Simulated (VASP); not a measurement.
VASP runs on Yb (fcc) share one base input (PBE GGA, plane waves, VASP's PBE PAW potentials (set 64)) and change the settings named in each case.

### INCAR
```
LCHARG = F
LWAVE = F
SYSTEM = Yb
SIGMA = 0.1   ! width (eV)
NELM = 100   ! most electronic steps
LASPH = T   ! aspherical one-centre terms
GGA = PE
ALGO = Normal
ENCUT = 400   ! plane-wave cut-off (eV)
ISIF = 2   ! forces and stress, cell fixed
PREC = Accurate
LREAL = F   ! projection in real space or not
LMAXMIX = 6
ISMEAR = 1
EDIFF = 1E-6   ! SCF stop (eV)
```

**POSCAR**
```
Yb
1
    0.0000000000     2.7400000000     2.7400000000
    2.7400000000     0.0000000000     2.7400000000
    2.7400000000     2.7400000000     0.0000000000
Yb
1
Direct
  0.0000000000   0.0000000000   0.0000000000
```

### KPOINTS
```
Automatic mesh
0
Gamma
10 10 10
0 0 0
```

POTCAR, in this order: Yb_2 (PBE.64 set). Program: vasp_std.

| change | E(σ→0) (eV/atom) | electronic steps |
|---|---|---|
| base run | -1.4623 | 11 |
| EDIFF = 1E-2 | -1.4574 | 6 |
| EDIFF = 1E-3 | -1.4623 | 8 |
| EDIFF = 1E-4 | -1.4623 | 8 |
| EDIFF = 1E-5 | -1.4623 | 9 |
| EDIFF = 1E-8 | -1.4623 | 13 |
 The 4f electrons are frozen in the core of the lanthanide potential, so the filled 4f levels of divalent Yb are missing from the bands. A full 4f shell carries no moment.

Left out are runs that ran out of time, are held back, or changed the cell or the kind of run, fixed moments of cells without a moment, rows past the twelfth, gaps on odd meshes, pressures of charged cells and columns that move by less than the noise.

The crystal is elemental Yb, a metal, in the fcc structure. The cell was not relaxed at this level.
